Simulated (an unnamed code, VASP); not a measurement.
# SnPtSe2S2 (1T-PtSe2 under 1T-SnS2, AA) in two plane-wave programs, part 2 of 2

Aim: how closely do two programs agree when they are given the same cell, functional and k mesh? Of the first pair: The structure shown is the start of the unnamed-code relaxation below; VASP solves that cell, so the two are compared at the walk's first step.

VASP 6.6.1 and the unnamed code.

So far: Starting point; the unnamed code: relaxation, PBE with D3(BJ); VASP: single point, PBE with D3(BJ), start cell, pair 1.

## Step 3: VASP: single point, PBE with D3(BJ), start cell, pair 1 (continued)

Level of this step: PBE with D3(BJ); plane waves and PAW (Se, Pt, S, Sn_d) (VASP).

Numbers of over 12 decimals in the logs are rounded to 6 here.

From OUTCAR (step 3):

```text
ion  position               nearest neighbor table
   1  0.667  0.333  0.236-   3 2.43   3 2.43   3 2.43
   2  0.333  0.667  0.296-   3 2.43   3 2.43   3 2.43
   3  0.000  0.000  0.266-   1 2.43   2 2.43   1 2.43   2 2.43   1 2.43   2 2.43
   4  0.667  0.333  0.376-   6 2.33   6 2.33   6 2.33
   5  0.333  0.667  0.424-   6 2.33   6 2.33   6 2.33
   6  0.000  0.000  0.400-   4 2.33   4 2.33   4 2.33   5 2.33   5 2.33   5 2.33

  LATTYP: Found a hexagonal cell.
 ALAT       =     3.7250000000
 C/A-ratio  =    10.2189983893

 Subroutine GETGRP returns: Found  6 space group operations
 (whereof  6 operations were pure point group operations)

The static configuration has the point symmetry C_3v.

 Found     19 irreducible k-points:

   k-points           NKPTS =     19   k-points in BZ     NKDIM =     19   number of bands    NBANDS=     30

   dimension x,y,z NGX =    24 NGY =   24 NGZ =  250
   dimension x,y,z NGXF=    48 NGYF=   48 NGZF=  500

   ENCUT  =  400.0 eV  29.40 Ry    5.42 a.u.   6.07  6.07 62.08*2*pi/ulx,y,z

   NELECT =      48.0000    total number of electrons

 k-points in reciprocal lattice and weights: Automatic mesh
   0.00000000  0.00000000  0.00000000       0.007
   0.08333333  0.00000000  0.00000000       0.042
   0.16666667  0.00000000  0.00000000       0.042
   0.25000000  0.00000000  0.00000000       0.042
   0.33333333  0.00000000  0.00000000       0.042
   0.41666667 -0.00000000  0.00000000       0.042
   0.50000000  0.00000000  0.00000000       0.021
   0.08333333  0.08333333  0.00000000       0.042
   0.16666667  0.08333333  0.00000000       0.083
[...]
0.33333333  0.25000000  0.00000000       0.083
   0.33333333  0.33333333  0.00000000       0.014

 dipolmoment           0.000000      0.000000     -0.017715 electrons x Angstroem

 average (electrostatic) potential at core
       1 -60.6631       2 -60.7019       3 -76.9236       4 -93.8220       5 -93.8022
       6-109.7864

 E-fermi :  -1.6683

 k-point     1 :       0.0000    0.0000    0.0000
  band No.  band energies     occupation
    ...
     20      -4.4236      2.00000
     21      -3.3672      2.00000
     22      -2.8611      2.00000
     23      -2.7612      2.00000
     24      -2.7612      2.00000
     25      -1.3364      0.00262
     26       0.6421      0.00000
     27       0.8693      0.00000
     28       0.8693      0.00000
     29       1.6562      0.00000
    ...

 k-point     2 :       0.0833    0.0000    0.0000
  band No.  band energies     occupation
    ...
     20      -3.9780      2.00000
     21      -3.7586      2.00000
     22      -2.7751      2.00000
     23      -2.7590      2.00000
     24      -2.5339      2.00000
     25      -0.9094      0.00000
     26       0.3142      0.00000
     27       0.7020      0.00000
     28       0.7279      0.00000
     29       1.5538      0.00000
    ...

 k-point     3 :       0.1667    0.0000    0.0000
  band No.  band energies     occupation
    ...
     20      -4.1106      2.00000
     21      -3.4286      2.00000
     22      -2.9085      2.00000
     23      -2.6989      2.00000
     24      -2.2709      1.99999
     25      -0.6191      0.00000
     26      -0.3080      0.00000
     27       0.4981      0.00000
     28       0.8076      0.00000
     29       1.9605      0.00000
    ...

 Edisp (eV)   -2.04267

  Total      22.03502    22.03503    15.16934     0.00000     0.00000     0.00000
  in kB      77.18025    77.18027    53.13239     0.00000     0.00000     0.00000
  external pressure =       69.16 kB  Pullay stress =        0.00 kB

  energy-cutoff  :      400.00
  volume of cell :      457.42
      direct lattice vectors                 reciprocal lattice vectors
     3.725000000  0.000000000  0.000000000     0.268456376  0.154993343  0.000000000
    -1.862500000  3.225945000  0.000000000     0.000000000  0.309986686  0.000000000
     0.000000000  0.000000000 38.065769000     0.000000000  0.000000000  0.026270322

 POSITION                                       TOTAL-FORCE (eV/Angst)
 -----------------------------------------------------------------------------------
      1.86250      1.07531      9.00000         0.000000     -0.000000     -2.401010
     -0.00000      2.15063     11.26772        -0.000000     -0.000000      2.343567
      0.00000      0.00000     10.13386         0.000000     -0.000000      0.174063
      1.86250      1.07531     14.31772        -0.000000      0.000000     -5.766437
     -0.00000      2.15063     16.13288         0.000000      0.000000      5.732157
      0.00000      0.00000     15.22530         0.000000     -0.000000     -0.082340
 -----------------------------------------------------------------------------------
    total drift:                                0.000000      0.000000      0.000837

  FREE ENERGIE OF THE ION-ELECTRON SYSTEM (eV)
  ---------------------------------------------------
  free  energy   TOTEN  =       -25.7037089340 eV

  energy  without entropy=      -25.7036919455  energy(sigma->0) =      -25.70370044

 vacuum level on the upper side and lower side of the slab         2.996         3.262

 total charge
# of ion       s       p       d       tot
------------------------------------------
    1        1.476   2.310   0.080   3.866
    2        1.478   2.308   0.082   3.868
    3        0.733   0.844   8.095   9.671
    4        1.363   2.519   0.000   3.882
    5        1.361   2.523   0.000   3.884
    6        1.024   1.381  10.359  12.764
--------------------------------------------------
tot          7.434  11.886  18.616  37.935

[... 3 further parts left out ...]
```

## Step 4: Comparison

Known differences besides the potentials themselves: the unnamed code cuts the interaction across the vacuum, VASP repeats the sheet with a dipole correction (LDIPOL); the data sets hold 76 valence electrons in the unnamed code (on its default PAW (the set named soft_2) files) and 48 in VASP; the cutoff is 420 eV in the unnamed code and 400 eV in VASP. Total energies have different zeros and are not compared.

Forces (eV/Å; atoms numbered as in POSCAR):

```csv
atom,"unnamed code x, y, z","VASP x, y, z"
Se1,"0.000, 0.000, -2.393","0.000, 0.000, -2.401"
Se2,"0.000, 0.000, 2.335","0.000, 0.000, 2.344"
Pt3,"0.000, 0.000, 0.175","0.000, 0.000, 0.174"
S4,"0.000, 0.000, -5.786","0.000, 0.000, -5.766"
S5,"0.000, 0.000, 5.751","0.000, 0.000, 5.732"
Sn6,"0.000, 0.000, -0.082","0.000, 0.000, -0.082"
```

The forces differ by 6.9 meV/Å r.m.s., which is 0.3 % of the r.m.s. force of 2.074 eV/Å (both taken over all components). Where the cell holds vacuum, a pressure given here is an average over it and none of the material.

## Step 5: unnamed code: relaxation, PBE with D3(BJ)

This run makes the geometry at which the two programs are then compared.

The structure compared here is the end of the unnamed-code relaxation.

This is the run of step 2 again, met here at its other cell.

## Step 6: VASP: single point, PBE with D3(BJ), relaxed cell, pair 2

The same cell, functional, mesh and smearing now go to VASP, with its own data sets.

Contents of INCAR:

```
SYSTEM = SnPtSe2S2
PREC = Accurate
ENCUT = 400
EDIFF = 1E-06
NELM = 120
ISMEAR = -1
SIGMA = 0.05
LREAL = .FALSE.
ALGO = Normal
GGA = PE
IVDW = 12
NBANDS = 30
LASPH = .TRUE.
LORBIT = 11
LWAVE = .FALSE.
LCHARG = .FALSE.
ISIF = 2
LDIPOL = .TRUE.
IDIPOL = 3
DIPOL = 0.5 0.5 0.333
LVHAR = .TRUE.
GGA_COMPAT = .FALSE.
EFERMI = MIDGAP
NELMDL = -8
KPAR = 2
```

Contents of POSCAR:

```
SnPtSe2S2
1.0
    3.7035137724      0.0000000000      0.0000000000
   -1.8517568862      3.2073370102      0.0000000000
    0.0000000000      0.0000000000     38.0657692792
Se Pt S Sn
2 1 2 1
Direct
    0.6666666667      0.3333333333      0.2271265161
    0.3333333333      0.6666666667      0.2965669167
    0.0000000000      0.0000000000      0.2621837555
    0.6666666667      0.3333333333      0.3655388597
    0.3333333333      0.6666666667      0.4428907268
    0.0000000000      0.0000000000      0.4042730984
```

Contents of KPOINTS:

```
Automatic mesh
0
Gamma
12 12 1
0 0 0
```

The projector-augmented-wave data sets are Se, Pt, S and Sn_d (PBE family, release 64).

Run with:

```console
$ mpirun -np 2 vasp_std
```

The program printed:

```text
[... set-up lines as in an earlier step ...]
 entering main loop
       N       E                     dE             d eps       ncg     rms          rms(c)
DAV:   1     0.361203155876E+03    0.36120E+03   -0.16520E+04  1300   0.106E+03
DAV:   2     0.168294944803E+02   -0.34437E+03   -0.33384E+03  1578   0.240E+02
DAV:   3    -0.270001096167E+02   -0.43830E+02   -0.43025E+02  1394   0.104E+02
DAV:   4    -0.287125690114E+02   -0.17125E+01   -0.16897E+01  1540   0.243E+01
[...]
DAV:  23    -0.274107806180E+02   -0.37021E-05   -0.83089E-08   858   0.194E-03    0.117E-03
DAV:  24    -0.274107945218E+02   -0.13904E-04   -0.11258E-06   892   0.275E-03    0.157E-03
DAV:  25    -0.274107950542E+02   -0.53234E-06   -0.60175E-08   876   0.127E-03
   1 F= -.29375313E+02 E0= -.29374553E+02  d E =-.152100E-02
```

From OUTCAR (step 6):

```text
 Edisp (eV)   -1.96452

  Total      -0.10577    -0.10577    -0.05959     0.00000     0.00000     0.00000
  in kB      -0.37478    -0.37478    -0.21115     0.00000     0.00000     0.00000
  external pressure =       -0.32 kB  Pullay stress =        0.00 kB

 POSITION                                       TOTAL-FORCE (eV/Angst)
 -----------------------------------------------------------------------------------
      1.85176      1.06911      8.64575        -0.000000      0.000000      0.004260
     -0.00000      2.13822     11.28905         0.000000      0.000000     -0.002550
      0.00000      0.00000      9.98023        -0.000000     -0.000000     -0.004695
      1.85176      1.06911     13.91452         0.000000     -0.000000      0.005649
     -0.00000      2.13822     16.85898         0.000000     -0.000000     -0.004204
      0.00000      0.00000     15.38897        -0.000000     -0.000000      0.001540
 -----------------------------------------------------------------------------------
    total drift:                                0.000000      0.000001      0.000354

  FREE ENERGIE OF THE ION-ELECTRON SYSTEM (eV)
  ---------------------------------------------------
  free  energy   TOTEN  =       -29.3753134613 eV

  energy  without entropy=      -29.3737924661  energy(sigma->0) =      -29.37455296

[... 1 part as in an earlier step ...]

[... 2 further parts left out ...]
[key lines of the parts left out:]
E-fermi :  -2.1037
```

## Step 7: Differences

What differs besides the data sets and the points named for the pairs above, as far as they apply: the data sets hold 76 valence electrons in the unnamed code (on its default PAW (the set named soft_2) files) and 48 in VASP. Total energies have different zeros and are not compared.

The two programs side by side:

```csv
quantity,unnamed code,VASP,difference
gap on the k mesh (eV),0.329,0.335,-0.006
```

The largest component of a force difference here is 7 meV/Å. A gap on the mesh is an upper bound, since the band edges may lie between its points; neither run holds spin-orbit coupling, which can move the band edges of a compound of Pt. Where the cell holds vacuum, a pressure given here is an average over it and none of the material.

## Step 8: Results

```json
{"r.m.s. force difference (single point, PBE with D3(BJ), start cell, pair 1)": "0.33 % of the r.m.s. force", "difference in gap on the k mesh (single point, PBE with D3(BJ), relaxed cell, pair 2)": "-0.0060 eV"}
```

**Reading.** The r.m.s. force difference is 0.33 % of the r.m.s. force (single point, PBE with D3(BJ), start cell, pair 1), within the 3 % picked in this series as the mark of a large difference. The data sets hold unlike numbers of valence electrons (76 in the unnamed code and 48 in VASP), so part of the differences may come from the potentials. How closely two codes agree says nothing of how well the functional describes the real material.

[Lines on the potential files, build, host, timing and source positions are cut from VASP's logs without a mark.]

[Logs are printed without paths, hosts, clocks, repeated set-up lines and the standing remarks that a program may print on its own settings, such as how far it seeks lower states.]

[Hosts, paths, dates, database ids (printed as entryN), source tags and the programs' standing remarks are cut or masked in the printed files.]

[VASP runs that did not converge can be left out without a line of their own.]
